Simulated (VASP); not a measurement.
Input:

```
CELL_PARAMETERS angstrom
      0.00000     3.68894     3.68894
      3.68894     0.00000     3.68894
      3.68894     3.68894     0.00000
ATOMIC_POSITIONS crystal
  Lu 0.75000 0.75000 0.75000
  Lu 0.50000 0.50000 0.50000
  Ir 0.12500 0.62500 0.12500
  Ir 0.12500 0.12500 0.12500
  Ir 0.62500 0.12500 0.12500
  Ir 0.12500 0.12500 0.62500
```

Computed with PBEsol GGA, VASP's PBE PAW potentials (set 64) (plane waves; VASP 6.6.1). Numerical set-up: 300 eV cut-off, 6×6×6 Γ-centred mesh, Fermi-Dirac smearing of 0.14 eV, potentials Lu_3 Ir.

At this cut-off the stress carries a Pulay error, which pulls relaxed volumes low. Unless said otherwise, spin-orbit coupling is left out, though it shifts the bands of the heavy elements here.

### Question
Estimate the energy per atom (σ→0), pressure, band gap (on the k-mesh) with the smallest direct gap where there is one.

### Answer

* **band gap (on the k-mesh)**: none (metal, semimetal or under 0.01 eV)
* **energy per atom (σ→0)**: -8.992 eV/atom
* **pressure**: 4.25 GPa

Total energies compare only between runs with the same potentials, cut-off and functional.

The structure comes from a computed database's LuIr2 entry (Fd-3m); how it stands against other phases isn't given here. The cell was not relaxed at this level.
